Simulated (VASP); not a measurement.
TaAlZn: single point with PBE

The system is TaAlZn.

```
Ta Al Zn
1.0
     6.74015    0.03089   -0.05452
     0.03089    6.85350    0.21982
    -0.05452    0.21982    6.67015
Ta Al Zn
6 6 6
Direct
  0.33601 0.18731 0.57753
  0.67101 0.99080 0.73088
  0.00515 0.17898 0.84071
  0.71291 0.99348 0.11524
  0.92242 0.71815 0.91588
  0.68197 0.65631 0.38146
  0.80511 0.25870 0.48734
  0.30910 0.82673 0.50588
  0.85034 0.35284 0.12497
  0.36914 0.79112 0.98481
  0.65818 0.53398 0.76437
  0.43223 0.22185 0.92557
  0.99231 0.93032 0.53595
  0.05072 0.68615 0.26886
  0.37746 0.46771 0.22399
  0.28726 0.53789 0.77942
  0.18155 0.20562 0.16022
  0.01225 0.50158 0.56463
```

```
Program             : VASP 6.6.1
Task                : single point
Functional          : PBE
Potentials or basis : VASP PAW PBE potentials, release 64 (Ta_pv, Al, Zn)
Cutoff              : 400 eV
k mesh              : 1 × 1 × 1, shifted
Occupations         : fermi-dirac, width 0.3257 eV
Spin                : no spin polarisation
```

```
Pressure      : 10.6 GPa
Largest force : 4.341 eV/Å
```

Forces in eV/Å, atoms in the order of the input:
```
Ta  -0.462  2.143 -2.393
Ta  -3.073 -2.563 -1.683
Ta   0.748 -0.356 -1.746
Ta   0.551 -0.808  2.573
Ta   2.335  1.034 -0.119
Ta  -0.313  0.925 -0.740
Al  -1.924 -0.427 -0.888
Al   2.674 -1.345 -0.398
Al  -1.285  2.254 -0.063
Al   0.178  1.429  1.196
Al  -1.456 -1.745 -0.384
Al   0.991 -0.040  1.087
Zn  -0.879  0.139 -0.559
Zn   0.983  0.833 -0.691
Zn   0.633  0.813  0.517
Zn  -0.326 -1.072 -0.007
Zn  -0.389 -1.760  3.015
Zn   1.013  0.547  1.282
```

Stress tensor (GPa, compression positive):
```
 9.46  1.00  2.77
 1.00  8.00 -0.66
 2.77 -0.66 14.23
```

Levels at points of the mesh, in eV from the Fermi level:
```csv
k point,band 75,band 76,band 77,band 78,band 79,band 80,band 81,band 82,band 83,band 84
"(0.25, 0.25, 0.25)",-0.59,-0.51,-0.26,-0.14,-0.01,0.23,0.58,0.75,0.90,1.06
```

It took 2.2 min on 1 thread of Intel Xeon 8259CL, on a shared host, peak memory 0.31 GiB.

Caveat: the k points lie up to 0.94 Å⁻¹ apart, too coarse for converged energies, forces and pressures; the atoms stand as in a frame of molecular dynamics; so wide a smearing shifts energies and pressures; spin-orbit coupling is left out, which moves the levels of the heavy elements.
